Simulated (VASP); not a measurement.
The cell holds one Hf (hcp) (0 0 0 1) slab, with vacuum along c, ions free to move until forces fall under 0.03 eV/Å, no reconstruction beyond this cell, dipole correction on.

Here is the system:

```xyz
6
Lattice="3.2009 0.0000 0.0000 -1.6004 2.7721 0.0000 0.0000 0.0000 30.2003" Properties=species:S:1:pos:R:3 pbc="T T T"
Hf     1.6004     0.9240    11.2249
Hf     0.0000     1.8480     8.8626
Hf     1.6004     0.9240    16.3447
Hf     0.0000     1.8480    13.8556
Hf     1.6004     0.9240    21.3377
Hf     0.0000     1.8480    18.9755
```

Calculation: PBE GGA, VASP's PBE PAW potentials (set 64) (plane waves; VASP). Numerical set-up: 400 eV cut-off, 10×10×1 Γ-centred mesh, first-order Methfessel-Paxton smearing of 0.10 eV, potentials Hf_pv.

Unless said otherwise, spin-orbit coupling is left out, though it shifts the bands of the heavy elements here.

```yaml
surface_energy: 1.71 J/m²
work_function: 4.27 eV
band gap (on the k-mesh): none (metal, semimetal or under 0.01 eV)
```

The cell is a thin slab with vacuum, built from Hf (hcp): (001) face.
